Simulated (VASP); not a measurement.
Here is the system:

```
CELL_PARAMETERS angstrom
      1.47574     0.85202     5.16560
     -1.47574     0.85202     5.16560
      0.00000    -1.70404     5.16560
ATOMIC_POSITIONS crystal
  Na 0.50000 0.50000 0.50000
  Cr 0.00000 0.00000 0.00000
  O  0.26769 0.26769 0.26769
  O  0.73231 0.73231 0.73231
```

Computed with LDA (Ceperley-Alder, Perdew-Zunger), VASP's LDA PAW potentials (set 64) (plane waves; VASP). Run with 520 eV cut-off, Gaussian smearing of 0.050 eV, potentials Na_pv Cr_pv O.

The run has a spin-polarised start. With one Cr per cell the order is ferromagnetic. Other spin orders were not tried in this run.

Question: Estimate the cell moment, band gap (along the path) with the smallest direct gap where there is one.

Answer: 
```yaml
band gap (along the path): 0.66 eV
smallest direct gap (along the path): 0.86 eV
cell_moment: 3.00 μB
```

The absolute energy has meaning only against runs of the same code, potentials and settings.

The structure comes from a computed database's NaCrO2 entry (R-3m); how it stands against other phases isn't given here. It was relaxed first.
